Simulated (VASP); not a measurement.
Method: PBE GGA, VASP's PBE PAW potentials (set 64) (plane waves; VASP).

VASP input:

### INCAR
```
! general
SYSTEM   =  MnSb
PREC     =  Accurate
ENCUT    =  480
LREAL    =  .False.
LASPH    =  .True.

! electronic loop
EDIFF    =  1E-7
NELM     =  100
ALGO     =  Normal
LMAXMIX  =  4

! smearing
ISMEAR   =  1
SIGMA    =  0.1

! functional
GGA      =  PE

! spin
ISPIN    =  2
MAGMOM   =  3.2 3.2 -0.1 -0.1

! ions
IBRION   =  2
NSW      =  40
ISIF     =  3
EDIFFG   =  -0.01
PSTRESS  =  200

! output
LWAVE    =  .False.
LCHARG   =  .False.
LORBIT   =  10
```

POSCAR:
```
MnSb
1
    1.9725993551    -3.4166424456     0.0000000000
    1.9725993551     3.4166424456    -0.0000000000
    0.0000000000    -0.0000000000     4.6664690826
Mn Sb
2 2
Direct
  0.0000000000   0.0000000000   0.5000000000
  0.0000000000   0.0000000000   0.0000000000
  0.3333330000   0.6666670000   0.2500000000
  0.6666670000   0.3333330000   0.7500000000
```

File KPOINTS:
```
Automatic
0
gamma
  8 8 6
```

POTCAR, in this order: Mn_pv Sb (PBE.64 set). Program: vasp_std.

What VASP printed:

### OUTCAR
```
 ion  position               nearest neighbor table
   1  0.000  0.000  0.500-   2 2.33   2 2.33   4 2.56   3 2.56   4 2.56   3 2.56   4 2.56   3 2.56
  LATTYP: Found a hexagonal cell.
 ALAT       =     3.9451988311
 C/A-ratio  =     1.1828222816
 Subroutine PRICEL returns:
 Original cell was already a primitive cell.
 Subroutine GETGRP returns: Found 24 space group operations
The static configuration has the point symmetry D_3d.
 The point group associated with its full space group is D_6h.
The dynamic configuration has the point symmetry D_3d.
The overall configuration has the point symmetry D_3d.
 Subroutine INISYM returns: Found 24 space group operations
 Subroutine IBZKPT returns following result:
 Found     40 irreducible k-points:

 Following reciprocal coordinates:
            Coordinates               Weight
  0.000000  0.000000  0.000000      1.000000
  0.125000  0.000000  0.000000      6.000000
  0.250000  0.000000  0.000000      6.000000
  0.375000  0.000000  0.000000      6.000000
  0.500000  0.000000  0.000000      3.000000
  0.125000  0.125000  0.000000      6.000000
  0.250000  0.125000  0.000000     12.000000
  0.375000  0.125000  0.000000     12.000000
  0.250000  0.250000  0.000000      6.000000
  0.375000  0.250000  0.000000      6.000000
  0.000000  0.000000  0.166667      2.000000
  0.125000  0.000000  0.166667     12.000000
  0.250000  0.000000  0.166667     12.000000
  0.375000  0.000000  0.166667     12.000000
  0.500000  0.000000  0.166667      6.000000
  0.125000  0.125000  0.166667     12.000000
  0.250000  0.125000  0.166667     24.000000
  0.375000  0.125000  0.166667     24.000000
  0.250000  0.250000  0.166667     12.000000
  0.375000  0.250000  0.166667     12.000000
  0.000000  0.000000  0.333333      2.000000
  0.125000  0.000000  0.333333     12.000000
...
```

File OSZICAR:
```
       N       E                     dE             d eps       ncg     rms          rms(c)
DAV:   1     0.328268298782E+03    0.32827E+03   -0.18381E+04  4432   0.144E+03
DAV:   2    -0.874427463135E+01   -0.33701E+03   -0.32617E+03  4075   0.410E+02
DAV:   3    -0.254088637333E+02   -0.16665E+02   -0.16082E+02  4755   0.102E+02
DAV:   4    -0.257479704469E+02   -0.33911E+00   -0.33769E+00  4426   0.145E+01
DAV:   5    -0.257555428023E+02   -0.75724E-02   -0.75714E-02  4742   0.238E+00    0.195E+01
DAV:   6    -0.261795036330E+02   -0.42396E+00   -0.15366E+01  4326   0.440E+01    0.117E+01
DAV:   7    -0.250260160486E+02    0.11535E+01   -0.80126E+00  4353   0.305E+01    0.856E+00
DAV:   8    -0.251228633648E+02   -0.96847E-01   -0.76246E-01  4171   0.783E+00    0.440E+00
DAV:   9    -0.251675398667E+02   -0.44677E-01   -0.19119E-01  4693   0.377E+00    0.237E+00
DAV:  10    -0.251837859060E+02   -0.16246E-01   -0.10047E-01  4698   0.242E+00    0.100E+00
DAV:  11    -0.251939360174E+02   -0.10150E-01   -0.22411E-02  4446   0.109E+00    0.586E-01
DAV:  12    -0.251979590312E+02   -0.40230E-02   -0.29246E-03  4863   0.443E-01    0.464E-01
DAV:  13    -0.252018627807E+02   -0.39037E-02   -0.42054E-03  4522   0.485E-01    0.279E-01
DAV:  14    -0.252030460826E+02   -0.11833E-02   -0.12614E-03  4636   0.268E-01    0.168E-01
DAV:  15    -0.252035183248E+02   -0.47224E-03   -0.65503E-04  4562   0.209E-01    0.736E-02
DAV:  16    -0.252036565340E+02   -0.13821E-03   -0.32628E-04  4591   0.126E-01    0.377E-02
DAV:  17    -0.252036917343E+02   -0.35200E-04   -0.66782E-05  4454   0.513E-02    0.265E-02
DAV:  18    -0.252037177040E+02   -0.25970E-04   -0.77799E-05  4465   0.703E-02    0.169E-02
DAV:  19    -0.252037244951E+02   -0.67911E-05   -0.15873E-05  4680   0.270E-02    0.131E-02
DAV:  20    -0.252037328549E+02   -0.83597E-05   -0.32038E-05  4408   0.452E-02    0.924E-03
DAV:  21    -0.252037353376E+02   -0.24827E-05   -0.71317E-06  4627   0.169E-02    0.669E-03
DAV:  22    -0.252037369407E+02   -0.16032E-05   -0.30853E-06  4426   0.135E-02    0.517E-03
DAV:  23    -0.252037364680E+02    0.47276E-06   -0.62560E-07  3626   0.773E-03    0.571E-03
DAV:  24    -0.252037365753E+02   -0.10733E-06   -0.16544E-08  2032   0.139E-03    0.568E-03
DAV:  25    -0.252037387533E+02   -0.21779E-05   -0.10813E-05  4397   0.279E-02    0.669E-03
DAV:  26    -0.252037403576E+02   -0.16043E-05   -0.17089E-05  4456   0.320E-02    0.108E-02
DAV:  27    -0.252037408821E+02   -0.52449E-06   -0.23507E-06  4649   0.978E-03    0.116E-02
DAV:  28    -0.252037411274E+02   -0.24528E-06   -0.68705E-07  3978   0.621E-03    0.786E-03
DAV:  29    -0.252037413732E+02   -0.24582E-06   -0.23169E-06  4483   0.114E-02    0.344E-03
DAV:  30    -0.252037414723E+02   -0.99073E-07   -0.67809E-07  4123   0.548E-03
   1 F= -.17351815E+02 E0= -.17351520E+02  d E =-.173518E+02  mag=     0.0026
```

### OUTCAR
```
------------------------ aborting loop because EDIFF is reached ----------------------------------------
  FORCE on cell =-STRESS in cart. coord.  units (eV):
  Direction    XX          YY          ZZ          XY          YZ          ZX
  --------------------------------------------------------------------------------------
  Total        7.8406072      7.8406079      7.8315245      0.0000000      0.0000000     -0.0000000
  in kB      199.7116842    199.7117005    199.4803347      0.0000000      0.0000000     -0.0000000
  external PRESSURE =      -0.3654269 kB  Pullay stress =     200.0000000 kB
  volume of cell :       62.90
      direct lattice vectors                 reciprocal lattice vectors
     1.972599355 -3.416642446  0.000000000     0.253472657 -0.146342501  0.000000000
     1.972599355  3.416642446  0.000000000     0.253472657  0.146342501  0.000000000
     0.000000000  0.000000000  4.666469083     0.000000000  0.000000000  0.214294787
 POSITION                                       TOTAL-FORCE (eV/Angst)
 -----------------------------------------------------------------------------------
      0.00000      0.00000      2.33323         0.000000      0.000000      0.000000
      0.00000      0.00000      0.00000         0.000000      0.000000      0.000000
      1.97260      1.13888      1.16662        -0.000000     -0.000000     -0.000000
      1.97260     -1.13888      3.49985        -0.000000      0.000000      0.000000
 -----------------------------------------------------------------------------------
    total drift:                               -0.000000      0.000000      0.000000
  FREE ENERGIE OF THE ION-ELECTRON SYSTEM (eV)
  ---------------------------------------------------
  free  energy   TOTEN  =       -25.2037414723 eV

  energy  without entropy=      -25.2028556899  energy(sigma->0) =      -25.20344621
  enthalpy is  TOTEN    =       -17.3518150662 eV   P V=        7.8519264061

 total charge

# of ion       s       p       d       tot
------------------------------------------
    1        0.365   6.369   5.359  12.092
    2        0.365   6.369   5.359  12.092
    3        1.109   1.356   0.106   2.571
    4        1.109   1.356   0.106   2.571
--------------------------------------------------
tot          2.949  15.449  10.928  29.326

 magnetization (x)

# of ion       s       p       d       tot
------------------------------------------
    1        0.000   0.000   0.002   0.002
    2        0.000   0.000   0.002   0.002
    3       -0.000  -0.000   0.000  -0.000
    4       -0.000  -0.000   0.000  -0.000
--------------------------------------------------
tot          0.000  -0.000   0.004   0.004

 reached required accuracy - stopping structural energy minimisation
```
(Selected blocks of OUTCAR.)

OUTCAR:
```
 val. band max:       11.2326954863   @ k =   0.2500   0.2500   0.5000

 cond. band min:      11.2477797441   @ k =   0.1250   0.1250   0.1667


 Fermi energy:        11.2472831475

 spin component 1

 k-point     1 :       0.0000    0.0000    0.0000
  band No.  band energies     occupation
      1     -37.0151      1.00000
      2     -36.3106      1.00000
      3     -36.2861      1.00000
      4     -36.2861      1.00000
      5     -36.2014      1.00000
      6     -36.2014      1.00000
      7      -1.9868      1.00000
      8       3.9141      1.00000
      9       5.4451      1.00000
     10       7.1464      1.00000
     11       7.1464      1.00000
     12       8.2734      1.00000
     13       9.1394      1.00000
     14       9.1394      1.00000
     15      10.6993      1.00000
     16      10.6993      1.00000
     17      12.1321     -0.00000
     18      12.1321     -0.00000
     19      12.1421     -0.00000
     20      12.1422     -0.00000
     21      14.1003      0.00000
     22      14.1343      0.00000
     23      15.5012      0.00000
     24      15.5012      0.00000
     25      16.0438      0.00000

 k-point     2 :       0.1250    0.0000    0.0000
  band No.  band energies     occupation
      1     -37.0149      1.00000
      2     -36.3105      1.00000
      3     -36.2872      1.00000
      4     -36.2864      1.00000
      5     -36.2021      1.00000
      6     -36.2013      1.00000
      7      -1.7839      1.00000
      8       3.6787      1.00000
      9       5.6781      1.00000
     10       7.2082      1.00000
     11       7.2716      1.00000
     12       8.2001      1.00000
     13       8.8819      1.00000
     14       8.9877      1.00000
     15      10.4648      1.00000
     16      10.7582      1.00000
     17      11.3502     -0.02791
     18      11.8200     -0.00000
     19      12.1196     -0.00000
     20      12.1336     -0.00000
     21      13.9306      0.00000
...
```

Unless said otherwise, spin-orbit coupling is left out, though it shifts the bands of the heavy elements here.

The compound is MnSb in the NiAs type structure. It was relaxed first under an external pressure of 20 GPa. The run starts ferromagnetic, but the moments vanish in this compressed cell, so the results are for a non-magnetic state. At ambient pressure MnSb is a ferromagnet. Other magnetic states weren't compared here, so this run alone doesn't show which is lowest at 20 GPa.
